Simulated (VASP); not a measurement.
Calculation: revPBE GGA, VASP's PBE PAW potentials (set 64) (plane waves; VASP).

VASP input:

**POSCAR**
```
Be2C
3.0810250
  0.0000000000   0.7071067189   0.7071067189
  0.7071067189   0.0000000000   0.7071067189
  0.7071067189   0.7071067189   0.0000000000
Be C
2 1
Cart
  0.3535533594   0.3535533594   0.3535533594
  1.0606600783   1.0606600783   1.0606600783
  0.0000000000   0.0000000000   0.0000000000
```

INCAR:
```
! general
SYSTEM  =  Be2C
PREC    =  Accurate
ENCUT   =  520
LREAL   =  .FALSE.
LASPH   =  .TRUE.
ICHARG  =  11

! electronic loop
EDIFF   =  1E-7
NELM    =  100
ALGO    =  Normal

! smearing
ISMEAR  =  0
SIGMA   =  0.05

! functional
GGA     =  RE

! output
LWAVE   =  .FALSE.
LCHARG  =  .FALSE.
LORBIT  =  11
```

File KPOINTS:
```
k-points along high-symmetry lines
15
Line-mode
Reciprocal
  0.000000   0.000000   0.000000 ! GAMMA
  0.500000   0.000000   0.500000 ! X

  0.500000   0.000000   0.500000 ! X
  0.625000   0.250000   0.625000 ! U

  0.375000   0.375000   0.750000 ! K
  0.000000   0.000000   0.000000 ! GAMMA

  0.000000   0.000000   0.000000 ! GAMMA
  0.500000   0.500000   0.500000 ! L

  0.500000   0.500000   0.500000 ! L
  0.500000   0.250000   0.750000 ! W

  0.500000   0.250000   0.750000 ! W
  0.500000   0.000000   0.500000 ! X
```

POTCAR, in this order: Be C (PBE.64 set). Program: vasp_std. Read from the step before: CHGCAR.

Output

OSZICAR:
```
       N       E                     dE             d eps       ncg     rms          rms(c)
DAV:   1     0.639595044842E+01    0.63960E+01   -0.40895E+03  1440   0.912E+02
DAV:   2    -0.144356461127E+02   -0.20832E+02   -0.19949E+02  2328   0.122E+02
DAV:   3    -0.147852129753E+02   -0.34957E+00   -0.32522E+00  1720   0.152E+01
DAV:   4    -0.147868007992E+02   -0.15878E-02   -0.15878E-02  2320   0.103E+00
DAV:   5    -0.147868043402E+02   -0.35410E-05   -0.35417E-05  1760   0.273E-02
DAV:   6    -0.147868043765E+02   -0.36256E-07   -0.36256E-07  2336   0.204E-03
   1 F= -.14786804E+02 E0= -.14786804E+02  d E =-.101111E-17
```

**OUTCAR**
```
 val. band max:        7.6227731079   @ k =   0.0000   0.0000   0.0000

 cond. band min:       8.7568614483   @ k =   0.5000   0.0000   0.5000



 k-point     1 :       0.0000    0.0000    0.0000
  band No.  band energies     occupation
      1      -7.3240      2.00000
      2       7.6228      2.00000
      3       7.6228      2.00000
      4       7.6228      2.00000
      5      11.7670      0.00000
      6      11.7670      0.00000
      7      11.7670      0.00000
      8      14.1399      0.00000

 k-point     2 :       0.0357    0.0000    0.0357
  band No.  band energies     occupation
      1      -7.2970      2.00000
      2       7.4776      2.00000
      3       7.4776      2.00000
      4       7.5244      2.00000
      5      11.7841      0.00000
      6      11.9387      0.00000
      7      11.9387      0.00000
      8      14.2030      0.00000

 k-point     3 :       0.0714    0.0000    0.0714
  band No.  band energies     occupation
      1      -7.2162      2.00000
      2       7.1035      2.00000
      3       7.1035      2.00000
      4       7.2469      2.00000
      5      11.8346      0.00000
      6      12.3916      0.00000
      7      12.3916      0.00000
      8      14.3375      0.00000

 k-point     4 :       0.1071    0.0000    0.1071
  band No.  band energies     occupation
      1      -7.0823      2.00000
      2       6.6098      2.00000
      3       6.6098      2.00000
      4       6.8311      2.00000
      5      11.9164      0.00000
      6      13.0141      0.00000
      7      13.0141      0.00000
      8      14.3693      0.00000

 k-point     5 :       0.1429    0.0000    0.1429
  band No.  band energies     occupation
      1      -6.8962      2.00000
      2       6.0750      2.00000
      3       6.0750      2.00000
      4       6.3188      2.00000
      5      12.0260      0.00000
      6      13.7249      0.00000
      7      13.7249      0.00000
      8      14.0576      0.00000
...
```

The density is held fixed in this step, so its total energy and stress have no physical meaning.

The compound is Be2C in the antifluorite structure. It was relaxed first.
